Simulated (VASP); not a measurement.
# Hg2SO (P-4m2) in VASP: single point with PBE

Aim: the single point of Hg2SO with PBE.

Everything below comes from runs of VASP 6.6.1. Logs are shortened: lines on timing, memory, paths and dates and some standing lists are left out, and cuts for length are marked.

## (1) The cell of the first run

It takes space group P-4m2 (No. 115, tetragonal). The conventional cell has a = 4.112 Å, b = 4.112 Å, c = 10.015 Å, α = 90.00°, β = 90.00°, γ = 90.00°. O (site symmetry 2mm) has 4 Hg at 2.26 to 2.30 Å within 3.0 Å. Hg (site symmetry -4m2) has 4 O at 2.26 Å within 3.0 Å. Hg (site symmetry 2mm) has 2 O at 2.30 Å and 2 S at 2.55 Å within 3.0 Å. Within 3.4 Å of Hg (site symmetry -4m2) lie 4 S at 2.55 Å. Within 3.4 Å of S (site symmetry 2mm) lie 4 Hg at 2.55 Å.

## (2) Single point, PBE

INCAR

```
SYSTEM = Hg2SO
PREC = Accurate ; ENCUT = 700
EDIFF = 1E-6 ; ISMEAR = -1
SIGMA = 0.02 ; LREAL = .FALSE.
LASPH = .TRUE. ; NELM = 120
ALGO = Normal ; ISIF = 2
LWAVE = .FALSE. ; LCHARG = .TRUE.
GGA = PE ; LELF = .TRUE.
LVHAR = .TRUE. ; NBANDS = 62
GGA_COMPAT = .FALSE.
```

KPOINTS

```
Automatic mesh
0
G
  6 6 4
  0 0 0
```

POSCAR

```
Hg2SO
1.0
    4.1123183163      0.0000000000      0.0000000000
    0.0000000000      4.1123183163      0.0000000000
    0.0000000000      0.0000000000     10.0147248883
O Hg S
2 4 2
Direct
    0.5000000000      0.0000000000      0.0944327512
    0.0000000000      0.5000000000      0.9055672488
    0.5000000000      0.5000000000      0.0000000000
    0.0000000000      0.0000000000      0.8015977107
    0.5000000000      0.5000000000      0.5000000000
    0.0000000000      0.0000000000      0.1984022893
    0.5000000000      0.0000000000      0.6512974947
    0.0000000000      0.5000000000      0.3487025053
```

Potentials or basis: VASP PAW PBE potentials, release 64 (O, Hg_sv_GW, S).

The run is started by

```bash
cat potpaw_PBE.64/O/POTCAR potpaw_PBE.64/Hg_sv_GW/POTCAR potpaw_PBE.64/S/POTCAR > POTCAR
mpirun -np 1 vasp_std > vasp.out
```

OUTCAR:

```text
SYSTEM = Hg2SO
   PREC = Accurate
   ENCUT = 700
   EDIFF = 1E-6
   ISMEAR = -1
   LREAL = .FALSE.
   LASPH = .TRUE.
   NELM = 120
   ISIF = 2
   GGA = PE

 ion  position               nearest neighbor table
   1  0.500  0.000  0.094-   3 2.26   3 2.26   6 2.30   6 2.30
   2  0.000  0.500  0.906-   3 2.26   3 2.26   4 2.30   4 2.30
   3  0.500  0.500  0.000-   1 2.26   2 2.26   1 2.26   2 2.26
   4  0.000  0.000  0.802-   2 2.30   2 2.30   7 2.55   7 2.55
   5  0.500  0.500  0.500-   7 2.55   8 2.55   7 2.55   8 2.55
   6  0.000  0.000  0.198-   1 2.30   1 2.30   8 2.55   8 2.55
   7  0.500  0.000  0.651-   4 2.55   4 2.55   5 2.55   5 2.55
   8  0.000  0.500  0.349-   6 2.55   6 2.55   5 2.55   5 2.55

  LATTYP: Found a simple tetragonal cell.
 ALAT       =     4.1123183163
 C/A-ratio  =     2.4352990498

  Lattice vectors:

 A1 = (   4.1123183163,   0.0000000000,   0.0000000000)
 A2 = (   0.0000000000,   4.1123183163,   0.0000000000)
 A3 = (   0.0000000000,   0.0000000000,  10.0147248883)

Analysis of symmetry for initial positions (statically):
=====================================================================
 Subroutine PRICEL returns:
 Original cell was already a primitive cell.

 Routine SETGRP: Setting up the symmetry group for a
 simple tetragonal supercell.

 Subroutine GETGRP returns: Found  8 space group operations
 (whereof  8 operations were pure point group operations)
 out of a pool of 16 trial point group operations.

The static configuration has the point symmetry D_2d.

Analysis of symmetry for dynamics (positions and initial velocities):
=====================================================================
 Subroutine PRICEL returns:
 Original cell was already a primitive cell.

 Routine SETGRP: Setting up the symmetry group for a
 simple tetragonal supercell.

 Subroutine GETGRP returns: Found  8 space group operations
 (whereof  8 operations were pure point group operations)
 out of a pool of 16 trial point group operations.

The dynamic configuration has the point symmetry D_2d.

 Subroutine INISYM returns: Found  8 space group operations
 (whereof  8 operations are pure point group operations),
 and found     1 'primitive' translations

----------------------------------------------------------------------------------------

                                     Primitive cell

  volume of cell :     169.3606

  direct lattice vectors                    reciprocal lattice vectors
     4.112318316  0.000000000  0.000000000     0.243171837  0.000000000  0.000000000
     0.000000000  4.112318316  0.000000000     0.000000000  0.243171837  0.000000000
     0.000000000  0.000000000 10.014724888     0.000000000  0.000000000  0.099852968

  length of vectors
     4.112318316  4.112318316 10.014724888     0.243171837  0.243171837  0.099852968

  position of ions in fractional coordinates (direct lattice)
     0.500000000  0.000000000  0.094432751
     0.000000000  0.500000000  0.905567249
     0.500000000  0.500000000  0.000000000
     0.000000000  0.000000000  0.801597711
     0.500000000  0.500000000  0.500000000
     0.000000000  0.000000000  0.198402289
     0.500000000  0.000000000  0.651297495
     0.000000000  0.500000000  0.348702505

  ion indices of the primitive-cell ions
   primitive index   ion index
                 1           1
                 2           2
                 3           3
                 4           4
                 5           5
                 6           6
                 7           7
                 8           8

----------------------------------------------------------------------------------------

 KPOINTS: Automatic mesh

Automatic generation of k-mesh.
 Grid dimensions read from file:
 generate k-points for:    6    6    4

 Generating k-lattice:

  Cartesian coordinates                     Fractional coordinates (reciprocal lattice)
     0.040528640  0.000000000  0.000000000     0.166666667  0.000000000  0.000000000
     0.000000000  0.040528640  0.000000000     0.000000000  0.166666667  0.000000000
     0.000000000  0.000000000  0.024963242     0.000000000  0.000000000  0.250000000

  Length of vectors
     0.040528640  0.040528640  0.024963242

  Shift w.r.t. Gamma in fractional coordinates (k-lattice)
     0.000000000  0.000000000  0.000000000

 Subroutine IBZKPT returns following result:
 ===========================================

 Found     30 irreducible k-points:

 Following reciprocal coordinates:
            Coordinates               Weight
  0.000000  0.000000  0.000000      1.000000
  0.166667  0.000000  0.000000      4.000000
  0.333333  0.000000  0.000000      4.000000
  0.500000  0.000000  0.000000      2.000000
  0.166667  0.166667  0.000000      4.000000
  0.333333  0.166667  0.000000      8.000000
[... 16 lines left out ...]
  0.333333  0.000000  0.500000      4.000000
  0.500000  0.000000  0.500000      2.000000
 [... further k-points ...]
   k-points           NKPTS =     30   k-points in BZ     NKDIM =     30   number of bands    NBANDS=     62
   number of dos      NEDOS =    301   number of ions     NIONS =      8
   total plane-waves  NPLWV = 116640
   dimension x,y,z NGX =    36 NGY =   36 NGZ =   90
   dimension x,y,z NGXF=    72 NGYF=   72 NGZF=  180
   ions per type =               2   4   2
   NGX,Y,Z   is equivalent  to a cutoff of  14.55, 14.55, 14.94 a.u.
   NGXF,Y,Z  is equivalent  to a cutoff of  29.11, 29.11, 29.88 a.u.
 SYSTEM =  Hg2SO
   PREC   = accura    normal or accurate (medium, high low for compatibility)
   ISTART =      0    job   : 0-new  1-cont  2-samecut
   ICHARG =      2    charge: 1-file 2-atom 10-const
   ISPIN  =      1    spin polarized calculation?
   LNONCOLLINEAR =      F non collinear calculations
   LSORBIT =      F    spin-orbit coupling
   LASPH  =      T    aspherical Exc in radial PAW
   ENCUT  =  700.0 eV  51.45 Ry    7.17 a.u.   8.87  8.87 21.60*2*pi/ulx,y,z
   NELM   =    120;   NELMIN=  2; NELMDL= -5     # of ELM steps
   EDIFF  = 0.1E-05   stopping-criterion for ELM
   LREAL  =      F    real-space projection
   EDIFFG = 0.1E-04   stopping-criterion for IOM
   NSW    =      0    number of steps for IOM
   IBRION =     -1    ionic relax: 0-MD 1-quasi-New 2-CG
   NFREE  =      0    steps in history (QN), initial steepest desc. (CG)
   ISIF   =      2    stress and relaxation
   ISYM   =      2    0-nonsym 1-usesym 2-fastsym
   POTIM  = 0.5000    time-step for ionic-motion
   TEBEG  =    0.0;   TEEND  =   0.0 temperature during run
   PSTRESS=    0.0 pullay stress
   NELECT =     104.0000    total number of electrons
   NUPDOWN=      -1.0000    fix difference up-down
   EMIN   =  10.00;   EMAX   =-10.00  energy-range for DOS
   EFERMI =   0.00;   METHOD = LEGACY
   ISMEAR =    -1;   SIGMA  =   0.02  broadening in eV -4-tet -1-fermi 0-gaus
   EFERMI_NEDOS =   21; number of points for ismear=-14 and -15
   IALGO  =     38    algorithm
   IMIX   =      4    mixing-type and parameters
     AMIX     =   0.40;   BMIX     =  1.00
     AMIX_MAG =   1.60;   BMIX_MAG =  1.00
  volume/ion in A,a.u.               =      21.17       142.86
  Fermi-wavevector in a.u.,A,eV,Ry     =   1.391495  2.629545 26.344411  1.936260
  Thomas-Fermi vector in A             =   2.515329
   LORBIT       =      0    0 simple, 1 ext, 2 COOP (PROOUT), +10 PAW based schemes
   GGA     = PE    functional components
   LHFCALC =     F    Hartree Fock is set to
   AEXX    =    0.0000 exact exchange contribution
   IVDW    =     0    specifies the selected vdW correction
   LEPSILON=     F    determine dielectric tensor
   LRPA    =     F    only Hartree local field effects (RPA)
 non-spin polarized calculation
  energy-cutoff  :      700.00
  volume of cell :      169.36
 maximum number of plane-waves:      7200
 NGX is ok and might be reduce to    36
   NGX = 17   NGY = 17   NGZ = 43

 number of electron     103.9999988 magnetization

 Free energy of the ion-electron system (eV)
  ---------------------------------------------------
  ext. energy  EPLUGINS =         0.00000000
  ---------------------------------------------------
  free energy    TOTEN  =       -19.97360035 eV

  energy without entropy =      -19.97313558  energy(sigma->0) =      -19.97336797

 E-fermi :   3.3452     XC(G=0):  -9.9493

 val. band max:        3.2830643115   @ k =   0.1667   0.1667   0.5000
 cond. band min:       3.3693455212   @ k =   0.0000   0.0000   0.0000
 fundamental gap:      0.0862812098
 Fermi energy:         3.3451864014

 k-point     1 :       0.0000    0.0000    0.0000
  band No.  band energies     occupation
      1    -110.8262      2.00000
      2    -110.3796      2.00000
      3    -110.3796      2.00000
      4    -109.8928      2.00000
      5     -59.1944      2.00000
      6     -59.1944      2.00000
[... 54 lines left out ...]
     61      10.2275      0.00000
     62      11.8482      0.00000

 k-point     2 :       0.1667    0.0000    0.0000
  band No.  band energies     occupation
      1    -110.8261      2.00000
      2    -110.3796      2.00000
      3    -110.3796      2.00000
      4    -109.8927      2.00000
      5     -59.1945      2.00000
      6     -59.1944      2.00000
[... 54 lines left out ...]
     61      10.3356      0.00000
     62      10.8817      0.00000

 k-point     3 :       0.3333    0.0000    0.0000
  band No.  band energies     occupation
      1    -110.8261      2.00000
      2    -110.3796      2.00000
      3    -110.3796      2.00000
      4    -109.8927      2.00000
      5     -59.1947      2.00000
      6     -59.1943      2.00000
[... 1354 lines left out ...]
     61      10.5308      0.00000
     62      10.7036      0.00000

 k-point    24 :       0.5000    0.0000    0.5000
  band No.  band energies     occupation
      1    -110.8261      2.00000
      2    -110.3796      2.00000
      3    -110.3796      2.00000
      4    -109.8927      2.00000
      5     -59.1949      2.00000
      6     -59.1943      2.00000
[... 54 lines left out ...]
     61      10.6169      0.00000
     62      10.9330      0.00000

 [... further k-points ...]

------------------------ aborting loop because EDIFF is reached ----------------------------------------

  FORCE on cell =-STRESS in cart. coord.  units (eV):
  Direction    XX          YY          ZZ          XY          YZ          ZX
  --------------------------------------------------------------------------------------
  -------------------------------------------------------------------------------------
  Total        2.7796333      2.7796333      2.4085886      0.0000000      0.0000000     -0.0000000
  in kB       26.2957534     26.2957534     22.7856138      0.0000000      0.0000000     -0.0000000
  external PRESSURE =      25.1257068 kB  Pullay stress =       0.0000000 kB

 VOLUME and BASIS-vectors are now :
 -----------------------------------------------------------------------------
  energy-cutoff  :      700.00
  volume of cell :      169.36
      direct lattice vectors                 reciprocal lattice vectors
     4.112318316  0.000000000  0.000000000     0.243171837  0.000000000  0.000000000
     0.000000000  4.112318316  0.000000000     0.000000000  0.243171837  0.000000000
     0.000000000  0.000000000 10.014724888     0.000000000  0.000000000  0.099852968

 POSITION                                       TOTAL-FORCE (eV/Angst)
 -----------------------------------------------------------------------------------
      2.05616      0.00000      0.94572        -0.000000      0.000000      0.028521
      0.00000      2.05616      9.06901        -0.000000      0.000000     -0.028521
      2.05616      2.05616      0.00000         0.000000     -0.000000     -0.000000
      0.00000      0.00000      8.02778        -0.000000      0.000000     -0.142660
      2.05616      2.05616      5.00736        -0.000000      0.000000     -0.000000
      0.00000      0.00000      1.98694        -0.000000      0.000000      0.142660
      2.05616      0.00000      6.52257        -0.000000      0.000000     -0.026101
      0.00000      2.05616      3.49216        -0.000000      0.000000      0.026101
 -----------------------------------------------------------------------------------
    total drift:                                0.000000      0.000000     -0.000000

  FREE ENERGIE OF THE ION-ELECTRON SYSTEM (eV)
  ---------------------------------------------------
  free  energy   TOTEN  =       -19.9736003470 eV

  energy  without entropy=      -19.9731355845  energy(sigma->0) =      -19.97336797
```

Wall time 10 min (1 thread of Intel Xeon Platinum 8259CL at 2.50GHz (Skylake/Cascade Lake), shared host); peak memory 0.6 GiB.

Results:

```
Free energy            : -19.9736 eV
Pressure               : 2.5 GPa
Largest force          : 0.143 eV/Å
Band gap on the k mesh : 0.09 eV (least direct gap 0.16 eV)
```

Forces in eV/Å, atoms in the order of the input:
```
O    0.000  0.000  0.029
O    0.000  0.000 -0.029
Hg   0.000  0.000  0.000
Hg   0.000  0.000 -0.143
Hg   0.000  0.000  0.000
Hg   0.000  0.000  0.143
S    0.000  0.000 -0.026
S    0.000  0.000  0.026
```

Stress tensor (GPa, compression positive):
```
2.63 0.00 0.00
0.00 2.63 0.00
0.00 0.00 2.28
```

Caveat: spin-orbit coupling is left out, which moves the levels of the heavy elements. A k mesh can miss the band edges.
